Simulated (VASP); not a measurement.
Calculation: PBE GGA, VASP's PBE PAW potentials (set 64) (plane waves; VASP 6.6.1).

Input for VASP

**POSCAR**
```
YN
1
    0.0000000000     2.4400000000     2.4400000000
    2.4400000000     0.0000000000     2.4400000000
    2.4400000000     2.4400000000     0.0000000000
Y N
1 1
Direct
 -0.0143442623   0.0143442623   0.0348360656
  0.5000000000   0.5000000000   0.5000000000
```

KPOINTS:
```
Automatic mesh
0
Gamma
7 7 7
0 0 0
```

**INCAR**
```
# general
SYSTEM   =  YN
PREC     =  Accurate
ENCUT    =  520
LREAL    =  .False.
LASPH    =  .True.

# electronic loop
EDIFF    =  1E-6
NELM     =  100
ALGO     =  Normal
LMAXMIX  =  4

# smearing
ISMEAR   =  0
SIGMA    =  0.05

# functional
GGA      =  PE

# ions
IBRION   =  2
NSW      =  40
ISIF     =  2
EDIFFG   =  -0.01

# output
LWAVE    =  .False.
LCHARG   =  .False.
```

POTCAR, in this order: Y_sv N (PBE.64 set). Program: vasp_std.

### Question
Estimate the energy per atom (σ→0).

### Answer

```yaml
energy per atom (σ→0): -9.111 eV/atom
```

### OSZICAR
```
...
DAV:   3    -0.182212548590E+02    0.92059E-06   -0.40326E-06  2656   0.213E-02
   6 F= -.18221255E+02 E0= -.18221255E+02  d E =-.216509E-04
       N       E                     dE             d eps       ncg     rms          rms(c)
DAV:   1    -0.182212342917E+02    0.21488E-04   -0.45389E-02  2400   0.214E+00    0.155E-01
DAV:   2    -0.182213098026E+02   -0.75511E-04   -0.94096E-04  3112   0.286E-01    0.105E-01
DAV:   3    -0.182213020281E+02    0.77744E-05   -0.34877E-05  2724   0.622E-02    0.283E-02
DAV:   4    -0.182213027660E+02   -0.73787E-06   -0.50908E-06  2980   0.199E-02
   7 F= -.18221303E+02 E0= -.18221303E+02  d E =-.695579E-04
```

The compound is YN in the rock salt structure. In the starting cell atoms are displaced from their ideal sites. This run relaxes the ions in a fixed cell. Symmetry was kept, so distortions that lower it aren't found.
